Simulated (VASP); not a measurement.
# MgCdS2 (R3m) in VASP: notebook

Runs on MgCdS2. Level: PBE. Tasks: single point.

All numbers are computed with VASP 6.6.1; they aren't measurements. Logs are shortened: lines on timing, memory, paths and dates and some standing lists are left out, and cuts for length are marked.

## 1. The crystal as given

It takes space group R3m (No. 160, trigonal). Conventional cell: a = 4.082 Å, b = 4.082 Å, c = 19.968 Å, α = 90.00°, β = 90.00°, γ = 120.00°. Mg (site symmetry 3m) is surrounded by 4 S at 2.45 to 2.47 Å. Cd (site symmetry 3m) is surrounded by 4 S at 2.53 to 2.54 Å. S (site symmetry 3m) has 3 Mg at 2.47 Å and 1 Cd at 2.54 Å as nearest neighbours. S (site symmetry 3m) has 1 Mg at 2.45 Å and 3 Cd at 2.53 Å as nearest neighbours.

The cell was built by a generator and needn't be a form met in nature.

## 2. Single point, PBE

Contents of INCAR:

```
SYSTEM = MgCdS2
PREC = Accurate
ENCUT = 520
EDIFF = 1E-6
ISMEAR = 0
SIGMA = 0.01
LREAL = .False.
LASPH = .True.
NELM = 100
ALGO = Normal
ISIF = 2
LWAVE = .False.
LCHARG = .False.
GGA = PE
NBANDS = 21
```

Contents of KPOINTS:

```
Automatic mesh
0
Gamma
  6 6 6
  0 0 0
```

Contents of POSCAR:

```
MgCdS2
1.0
    2.0409297420      1.1783313359      6.6561560495
   -2.0409297420      1.1783313359      6.6561560495
    0.0000000000     -2.3566626719      6.6561560495
Mg Cd S
1 1 2
Direct
    1.0009461780      0.0009461780      0.0009461780
    0.4990168109      0.4990168109      0.4990168109
    0.3716237048      0.3716237048      0.3716237048
    0.8784133063      0.8784133063      0.8784133063
```

Potentials or basis: VASP PAW PBE potentials, release 64 (Mg, Cd, S).

On the command line:

```
$ cat potpaw_PBE.64/Mg/POTCAR potpaw_PBE.64/Cd/POTCAR potpaw_PBE.64/S/POTCAR > POTCAR
$ mpirun -np 1 vasp_std > vasp.out
```

OUTCAR:

```text
SYSTEM = MgCdS2
   PREC = Accurate
   ENCUT = 520
   EDIFF = 1E-6
   ISMEAR = 0
   LREAL = .False.
   LASPH = .True.
   NELM = 100
   ISIF = 2
   GGA = PE

 ion  position               nearest neighbor table
   1  0.001  0.001  0.001-   4 2.45   3 2.47   3 2.47   3 2.47
   2  0.499  0.499  0.499-   4 2.53   4 2.53   4 2.53   3 2.54
   3  0.372  0.372  0.372-   1 2.47   1 2.47   1 2.47   2 2.54
   4  0.878  0.878  0.878-   1 2.45   2 2.53   2 2.53   2 2.53

  LATTYP: Found a trigonal (rhomboedric) cell.
 ALAT       =     7.0610390386
 COS(alpha) =     0.8329106076

  Lattice vectors:

 A1 = (   2.0409297420,   1.1783313359,   6.6561560495)
 A2 = (  -2.0409297420,   1.1783313359,   6.6561560495)
 A3 = (   0.0000000000,  -2.3566626719,   6.6561560495)

Analysis of symmetry for initial positions (statically):
=====================================================================
 Subroutine PRICEL returns:
 Original cell was already a primitive cell.

 Routine SETGRP: Setting up the symmetry group for a
 trigonal (rhombohedral) supercell.

 Subroutine GETGRP returns: Found  6 space group operations
 (whereof  6 operations were pure point group operations)
 out of a pool of 12 trial point group operations.

The static configuration has the point symmetry C_3v.

Analysis of symmetry for dynamics (positions and initial velocities):
=====================================================================
 Subroutine PRICEL returns:
 Original cell was already a primitive cell.

 Routine SETGRP: Setting up the symmetry group for a
 trigonal (rhombohedral) supercell.

 Subroutine GETGRP returns: Found  6 space group operations
 (whereof  6 operations were pure point group operations)
 out of a pool of 12 trial point group operations.

The dynamic configuration has the point symmetry C_3v.

 Subroutine INISYM returns: Found  6 space group operations
 (whereof  6 operations are pure point group operations),
 and found     1 'primitive' translations

----------------------------------------------------------------------------------------

                                     Primitive cell

  volume of cell :      96.0440

  direct lattice vectors                    reciprocal lattice vectors
     2.040929742  1.178331336  6.656156049     0.244986385  0.141442955  0.050078954
    -2.040929742  1.178331336  6.656156049    -0.244986385  0.141442955  0.050078954
     0.000000000 -2.356662672  6.656156049     0.000000000 -0.282885911  0.050078954

  length of vectors
     7.061039039  7.061039039  7.061039039     0.287284424  0.287284424  0.287284424

  position of ions in fractional coordinates (direct lattice)
     0.000946178  0.000946178  0.000946178
     0.499016811  0.499016811  0.499016811
     0.371623705  0.371623705  0.371623705
     0.878413306  0.878413306  0.878413306

  ion indices of the primitive-cell ions
   primitive index   ion index
                 1           1
                 2           2
                 3           3
                 4           4

----------------------------------------------------------------------------------------

 KPOINTS: Automatic mesh

Automatic generation of k-mesh.
 Grid dimensions read from file:
 generate k-points for:    6    6    6

 Generating k-lattice:

  Cartesian coordinates                     Fractional coordinates (reciprocal lattice)
     0.040831064  0.023573826  0.008346492     0.166666667 -0.000000000 -0.000000000
    -0.040831064  0.023573826  0.008346492    -0.000000000  0.166666667 -0.000000000
     0.000000000 -0.047147652  0.008346492     0.000000000  0.000000000  0.166666667

  Length of vectors
     0.047880737  0.047880737  0.047880737

  Shift w.r.t. Gamma in fractional coordinates (k-lattice)
     0.000000000  0.000000000  0.000000000

 Subroutine IBZKPT returns following result:
 ===========================================

 Found     32 irreducible k-points:

 Following reciprocal coordinates:
            Coordinates               Weight
  0.000000  0.000000  0.000000      1.000000
  0.166667 -0.000000  0.000000      6.000000
  0.333333 -0.000000  0.000000      6.000000
  0.500000  0.000000  0.000000      3.000000
  0.166667  0.166667  0.000000      6.000000
  0.333333  0.166667  0.000000     12.000000
[... 16 lines left out ...]
  0.500000  0.500000  0.166667      6.000000
 -0.333333  0.500000  0.166667     12.000000
 [... further k-points ...]
   k-points           NKPTS =     32   k-points in BZ     NKDIM =     32   number of bands    NBANDS=     21
   number of dos      NEDOS =    301   number of ions     NIONS =      4
   total plane-waves  NPLWV = 157464
   dimension x,y,z NGX =    54 NGY =   54 NGZ =   54
   dimension x,y,z NGXF=   108 NGYF=  108 NGZF=  108
   ions per type =               1   1   2
   NGX,Y,Z   is equivalent  to a cutoff of  12.71, 12.71, 12.71 a.u.
   NGXF,Y,Z  is equivalent  to a cutoff of  25.43, 25.43, 25.43 a.u.
 SYSTEM =  MgCdS2
   PREC   = accura    normal or accurate (medium, high low for compatibility)
   ISTART =      0    job   : 0-new  1-cont  2-samecut
   ICHARG =      2    charge: 1-file 2-atom 10-const
   ISPIN  =      1    spin polarized calculation?
   LNONCOLLINEAR =      F non collinear calculations
   LSORBIT =      F    spin-orbit coupling
   LASPH  =      T    aspherical Exc in radial PAW
   ENCUT  =  520.0 eV  38.22 Ry    6.18 a.u.  13.13 13.13 13.13*2*pi/ulx,y,z
   NELM   =    100;   NELMIN=  2; NELMDL= -5     # of ELM steps
   EDIFF  = 0.1E-05   stopping-criterion for ELM
   LREAL  =      F    real-space projection
   EDIFFG = 0.1E-04   stopping-criterion for IOM
   NSW    =      0    number of steps for IOM
   IBRION =     -1    ionic relax: 0-MD 1-quasi-New 2-CG
   NFREE  =      0    steps in history (QN), initial steepest desc. (CG)
   ISIF   =      2    stress and relaxation
   ISYM   =      2    0-nonsym 1-usesym 2-fastsym
   POTIM  = 0.5000    time-step for ionic-motion
   TEBEG  =    0.0;   TEEND  =   0.0 temperature during run
   PSTRESS=    0.0 pullay stress
   NELECT =      26.0000    total number of electrons
   NUPDOWN=      -1.0000    fix difference up-down
   EMIN   =  10.00;   EMAX   =-10.00  energy-range for DOS
   EFERMI =   0.00;   METHOD = LEGACY
   ISMEAR =     0;   SIGMA  =   0.01  broadening in eV -4-tet -1-fermi 0-gaus
   EFERMI_NEDOS =   21; number of points for ismear=-14 and -15
   IALGO  =     38    algorithm
   IMIX   =      4    mixing-type and parameters
     AMIX     =   0.40;   BMIX     =  1.00
     AMIX_MAG =   1.60;   BMIX_MAG =  1.00
  volume/ion in A,a.u.               =      24.01       162.03
  Fermi-wavevector in a.u.,A,eV,Ry     =   1.059032  2.001281 15.259606  1.121549
  Thomas-Fermi vector in A             =   2.194363
   LORBIT       =      0    0 simple, 1 ext, 2 COOP (PROOUT), +10 PAW based schemes
   GGA     = PE    functional components
   LHFCALC =     F    Hartree Fock is set to
   AEXX    =    0.0000 exact exchange contribution
   IVDW    =     0    specifies the selected vdW correction
   LEPSILON=     F    determine dielectric tensor
   LRPA    =     F    only Hartree local field effects (RPA)
 non-spin polarized calculation
 Gauss-broadening in eV      SIGMA  =   0.01
  energy-cutoff  :      520.00
  volume of cell :       96.04
 maximum number of plane-waves:      2622
 NGX is ok and might be reduce to    54
   NGX = 27   NGY = 27   NGZ = 27

 number of electron      25.9999998 magnetization

 Free energy of the ion-electron system (eV)
  ---------------------------------------------------
  ext. energy  EPLUGINS =         0.00000000
  ---------------------------------------------------
  free energy    TOTEN  =       -14.59079357 eV

  energy without entropy =      -14.59079357  energy(sigma->0) =      -14.59079357

 E-fermi :   1.3807     XC(G=0):  -8.7420

 val. band max:        1.3089279395   @ k =   0.0000   0.0000   0.0000
 cond. band min:       3.2301576302   @ k =   0.0000   0.0000   0.0000
 fundamental gap:      1.9212296907
 Fermi energy:         1.3807047305

 k-point     1 :       0.0000    0.0000    0.0000
  band No.  band energies     occupation
      1     -10.6741      2.00000
      2     -10.1139      2.00000
      3      -6.0976      2.00000
      4      -6.0976      2.00000
      5      -5.7752      2.00000
      6      -5.7111      2.00000
[... 13 lines left out ...]
     20       8.4319      0.00000
     21       9.3205      0.00000

 k-point     2 :       0.1667   -0.0000    0.0000
  band No.  band energies     occupation
      1     -10.5624      2.00000
      2     -10.0649      2.00000
      3      -6.0524      2.00000
      4      -6.0425      2.00000
      5      -5.7780      2.00000
      6      -5.7071      2.00000
[... 13 lines left out ...]
     20       9.0642      0.00000
     21       9.4779      0.00000

 k-point     3 :       0.3333   -0.0000    0.0000
  band No.  band energies     occupation
      1     -10.3162      2.00000
      2      -9.9759      2.00000
      3      -5.9750      2.00000
      4      -5.9315      2.00000
      5      -5.7561      2.00000
      6      -5.6793      2.00000
[... 13 lines left out ...]
     20       9.5286      0.00000
     21      10.1461      0.00000
[... 457 lines left out ...]
 k-point    23 :       0.5000    0.5000    0.1667
  band No.  band energies     occupation
      1     -10.2751      2.00000
      2     -10.0141      2.00000
      3      -5.9738      2.00000
      4      -5.9136      2.00000
      5      -5.7872      2.00000
      6      -5.6784      2.00000
[... 13 lines left out ...]
     20       9.8841      0.00000
     21      11.0172      0.00000

 k-point    24 :      -0.3333    0.5000    0.1667
  band No.  band energies     occupation
      1     -10.1813      2.00000
      2      -9.9314      2.00000
      3      -5.9708      2.00000
      4      -5.8505      2.00000
      5      -5.7541      2.00000
      6      -5.6815      2.00000
[... 13 lines left out ...]
     20       9.8872      0.00000
     21      10.9213      0.00000

 [... further k-points ...]

------------------------ aborting loop because EDIFF is reached ----------------------------------------

  FORCE on cell =-STRESS in cart. coord.  units (eV):
  Direction    XX          YY          ZZ          XY          YZ          ZX
  --------------------------------------------------------------------------------------
  -------------------------------------------------------------------------------------
  Total        0.8132274      0.8132274      0.7840195     -0.0000000     -0.0000000      0.0000000
  in kB       13.5660171     13.5660171     13.0787796     -0.0000000     -0.0000000      0.0000000
  external PRESSURE =      13.4036046 kB  Pullay stress =       0.0000000 kB

 VOLUME and BASIS-vectors are now :
 -----------------------------------------------------------------------------
  energy-cutoff  :      520.00
  volume of cell :       96.04
      direct lattice vectors                 reciprocal lattice vectors
     2.040929742  1.178331336  6.656156049     0.244986385  0.141442955  0.050078954
    -2.040929742  1.178331336  6.656156049    -0.244986385  0.141442955  0.050078954
     0.000000000 -2.356662672  6.656156049     0.000000000 -0.282885911  0.050078954

 POSITION                                       TOTAL-FORCE (eV/Angst)
 -----------------------------------------------------------------------------------
      0.00000     -0.00000      0.01889         0.000000     -0.000000      0.012328
      0.00000     -0.00000      9.96460         0.000000      0.000000     -0.011517
      0.00000     -0.00000      7.42076         0.000000      0.000000     -0.063517
      0.00000     -0.00000     17.54057         0.000000     -0.000000      0.062707
 -----------------------------------------------------------------------------------
    total drift:                               -0.000000      0.000000      0.000529

  FREE ENERGIE OF THE ION-ELECTRON SYSTEM (eV)
  ---------------------------------------------------
  free  energy   TOTEN  =       -14.5907935669 eV

  energy  without entropy=      -14.5907935669  energy(sigma->0) =      -14.59079357
```

Run time: 2.9 min. Hardware: 1 thread of Intel Xeon Platinum 8488C (Sapphire Rapids), shared host; peak memory 0.42 GiB.

Results:

```yaml
Free_energy: -14.5908 eV
Pressure: 1.3 GPa
Largest_force: 0.064 eV/Å
Band_gap_on_the_k_mesh: 1.92 eV, direct
```

Forces in eV/Å, atoms in the order of the input:
```
Mg   0.000  0.000  0.012
Cd   0.000  0.000 -0.012
S    0.000  0.000 -0.064
S    0.000  0.000  0.063
```

A k mesh can miss the band edges.

(Continued in part 2 of 2.)
